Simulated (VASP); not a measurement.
Computed with PBE GGA, VASP's PBE PAW potentials (set 64) (plane waves; VASP).

VASP input:

File KPOINTS:
```
Automatic mesh
0
Gamma
14 14 8
0 0 0
```

### INCAR
```
! general
SYSTEM   =  Ti
PREC     =  Accurate
ENCUT    =  480
LREAL    =  F
LASPH    =  T

! electronic loop
EDIFF    =  1E-7
NELM     =  100
ALGO     =  Normal
LMAXMIX  =  4

! smearing
ISMEAR   =  1
SIGMA    =  0.1

! functional
GGA      =  PE

! ions
IBRION   =  2
NSW      =  30
ISIF     =  2
EDIFFG   =  -0.01

! output
LWAVE    =  F
LCHARG   =  F
```

**POSCAR**
```
Ti
1
    1.4422600994    -2.5361094687     0.0000000000
    1.4422600994     2.5361094687     0.0000000000
    0.0000000000     0.0000000000     4.6422583589
Ti
2
Direct
  0.3333330000   0.6666670000   0.2500000000
  0.6666670000   0.3333330000   0.7500000000
```

POTCAR, in this order: Ti_sv (PBE.64 set). Program: vasp_std.

Output

### OSZICAR
```
       N       E                     dE             d eps       ncg     rms          rms(c)
DAV:   1     0.241981635050E+03    0.24198E+03   -0.13127E+04  9120   0.179E+03
DAV:   2     0.107710986406E+02   -0.23121E+03   -0.22988E+03  9392   0.482E+02
DAV:   3    -0.165010270940E+02   -0.27272E+02   -0.27071E+02 17936   0.135E+02
DAV:   4    -0.176057305384E+02   -0.11047E+01   -0.11046E+01  9368   0.286E+01
DAV:   5    -0.176666327175E+02   -0.60902E-01   -0.60902E-01 15040   0.463E+00    0.121E+01
DAV:   6    -0.156560613517E+02    0.20106E+01   -0.74912E+00 10792   0.322E+01    0.313E+00
DAV:   7    -0.156428266530E+02    0.13235E-01   -0.81026E-01 13736   0.777E+00    0.205E+00
DAV:   8    -0.156722957497E+02   -0.29469E-01   -0.22101E-01 10760   0.623E+00    0.700E-01
DAV:   9    -0.156633637604E+02    0.89320E-02   -0.51367E-02 11008   0.265E+00    0.658E-02
DAV:  10    -0.156636452341E+02   -0.28147E-03   -0.25244E-03 14336   0.412E-01    0.842E-02
DAV:  11    -0.156636722098E+02   -0.26976E-04   -0.17451E-04 11552   0.125E-01    0.287E-02
DAV:  12    -0.156636626867E+02    0.95232E-05   -0.33668E-05 11856   0.516E-02    0.306E-03
DAV:  13    -0.156636635164E+02   -0.82972E-06   -0.68227E-07 11200   0.794E-03    0.505E-04
DAV:  14    -0.156636639949E+02   -0.47847E-06   -0.14137E-07  7376   0.311E-03    0.418E-04
DAV:  15    -0.156636640304E+02   -0.35556E-07   -0.28032E-08  5712   0.160E-03
   1 F= -.15663664E+02 E0= -.15664371E+02  d E =-.156637E+02
       N       E                     dE             d eps       ncg     rms          rms(c)
DAV:   1    -0.156635194858E+02    0.14451E-03   -0.27309E-02 10864   0.424E+00    0.347E-02
DAV:   2    -0.156637821397E+02   -0.26265E-03   -0.28411E-03  9312   0.573E-01    0.183E-02
DAV:   3    -0.156637847344E+02   -0.25947E-05   -0.54563E-05 13264   0.943E-02    0.104E-02
DAV:   4    -0.156637839749E+02    0.75950E-06   -0.36433E-06 13536   0.457E-02    0.167E-03
DAV:   5    -0.156637840593E+02   -0.84409E-07   -0.15527E-06 10432   0.181E-02    0.438E-04
DAV:   6    -0.156637840593E+02    0.12278E-10   -0.83927E-08  5952   0.485E-03
   2 F= -.15663784E+02 E0= -.15664485E+02  d E =-.120029E-03
       N       E                     dE             d eps       ncg     rms          rms(c)
DAV:   1    -0.156616458547E+02    0.21382E-02   -0.24581E-01 10856   0.127E+01    0.104E-01
DAV:   2    -0.156640072498E+02   -0.23614E-02   -0.25555E-02  9240   0.172E+00    0.548E-02
DAV:   3    -0.156640314080E+02   -0.24158E-04   -0.49699E-04 13296   0.284E-01    0.310E-02
DAV:   4    -0.156640249476E+02    0.64604E-05   -0.32814E-05 13576   0.137E-01    0.500E-03
DAV:   5    -0.156640256563E+02   -0.70866E-06   -0.13901E-05 12208   0.540E-02    0.131E-03
DAV:   6    -0.156640256986E+02   -0.42349E-07   -0.86464E-07  9912   0.142E-02
   3 F= -.15664026E+02 E0= -.15664707E+02  d E =-.361668E-03
       N       E                     dE             d eps       ncg     rms          rms(c)
DAV:   1    -0.156544333717E+02    0.95923E-02   -0.98396E-01 10840   0.254E+01    0.208E-01
DAV:   2    -0.156638900684E+02   -0.94567E-02   -0.10238E-01  9224   0.344E+00    0.109E-01
DAV:   3    -0.156639886673E+02   -0.98599E-04   -0.20053E-03 13296   0.569E-01    0.619E-02
DAV:   4    -0.156639633165E+02    0.25351E-04   -0.13162E-04 13608   0.273E-01    0.999E-03
DAV:   5    -0.156639660125E+02   -0.26960E-05   -0.54663E-05 12240   0.108E-01    0.259E-03
DAV:   6    -0.156639662096E+02   -0.19712E-06   -0.34691E-06 12488   0.281E-02    0.124E-03
DAV:   7    -0.156639662436E+02   -0.34031E-07   -0.83691E-07  9040   0.124E-02
   4 F= -.15663966E+02 E0= -.15664592E+02  d E =-.302213E-03
       N       E                     dE             d eps       ncg     rms          rms(c)
DAV:   1    -0.156608972982E+02    0.30689E-02   -0.32728E-01 10856   0.147E+01    0.120E-01
DAV:   2    -0.156640636740E+02   -0.31664E-02   -0.34291E-02  9200   0.199E+00    0.635E-02
DAV:   3    -0.156640969507E+02   -0.33277E-04   -0.67396E-04 13352   0.330E-01    0.359E-02
DAV:   4    -0.156640887158E+02    0.82349E-05   -0.43713E-05 13440   0.158E-01    0.574E-03
DAV:   5    -0.156640896665E+02   -0.95076E-06   -0.18574E-05 12208   0.610E-02    0.163E-03
DAV:   6    -0.156640897319E+02   -0.65361E-07   -0.10887E-06 10408   0.174E-02    0.728E-04
DAV:   7    -0.156640897783E+02   -0.46433E-07   -0.34297E-07  8832   0.809E-03
   5 F= -.15664090E+02 E0= -.15664749E+02  d E =-.425748E-03
```

### OUTCAR
```
------------------------ aborting loop because EDIFF is reached ----------------------------------------
  FORCE on cell =-STRESS in cart. coord.  units (eV):
  Direction    XX          YY          ZZ          XY          YZ          ZX
  --------------------------------------------------------------------------------------
  Total        0.7631544      0.3701128      0.3428696      0.0000000      0.0000000      0.0000000
  in kB       36.0041113     17.4611903     16.1759099      0.0000000      0.0000000      0.0000000
  external PRESSURE =      23.2137372 kB  Pullay stress =       0.0000000 kB
  volume of cell :       33.96
      direct lattice vectors                 reciprocal lattice vectors
     1.442260099 -2.536109469  0.000000000     0.346678106 -0.197152373  0.000000000
     1.442260099  2.536109469  0.000000000     0.346678106  0.197152373  0.000000000
     0.000000000  0.000000000  4.642258359     0.000000000  0.000000000  0.215412397
 POSITION                                       TOTAL-FORCE (eV/Angst)
 -----------------------------------------------------------------------------------
      1.44226      0.83380      1.16056         0.000000      0.000132      0.000000
      1.44226     -0.83380      3.48169         0.000000     -0.000132     -0.000000
 -----------------------------------------------------------------------------------
    total drift:                                0.000000      0.000000     -0.000000
  FREE ENERGIE OF THE ION-ELECTRON SYSTEM (eV)
  ---------------------------------------------------
  free  energy   TOTEN  =       -15.6640897783 eV

  energy  without entropy=      -15.6660680898  energy(sigma->0) =      -15.66474922

 reached required accuracy - stopping structural energy minimisation
```
(Selected blocks of OUTCAR.)

CONTCAR:
```
Ti
   1.00000000000000
     1.4422600994000001   -2.5361094686999999    0.0000000000000000
     1.4422600994000001    2.5361094686999999    0.0000000000000000
     0.0000000000000000    0.0000000000000000    4.6422583589000004
  Ti
     2
Direct
     0.3356143102190874    0.6643856897809127    0.2500000000000000
     0.6643856897809127    0.3356143102190874    0.7500000000000000
```

The compound is Ti in the hcp structure. This cell was strained or had an atom moved on purpose. Symmetry was kept, so distortions that lower it aren't found.
